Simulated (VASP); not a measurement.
Given:

```xyz
2
Lattice="0.0000 3.3094 3.3094 3.3094 0.0000 3.3094 3.3094 3.3094 0.0000" Properties=species:S:1:pos:R:3 pbc="T T T"
Sn     0.0000     0.0000     0.0000
Sn     1.6547     1.6547     1.6547
```

Method: PBE GGA, VASP's PBE PAW potentials (set 64) (plane waves; VASP). Settings: 400 eV cut-off, 5×5×5 Γ-centred mesh, Gaussian smearing of 0.050 eV, potentials Sn_d.

Unless said otherwise, spin-orbit coupling is left out, though it shifts the bands of the heavy elements here.

**Question.** What does the run give for the energy per atom (σ→0), band gap (on the k-mesh) with the smallest direct gap where there is one?

**Answer.** 
The band gap (on the k-mesh) comes out as none (metal, semimetal or under 0.01 eV) and the energy per atom (σ→0) is -3.808 eV/atom.

Total energies compare only between runs with the same potentials, cut-off and functional.

The compound is Sn in the diamond structure, grey tin, stable below 13 °C. The cell was not relaxed at this level. The k-mesh is coarse (spacing up to 0.33 per Å, 2π included), so the numbers may not be converged in it.
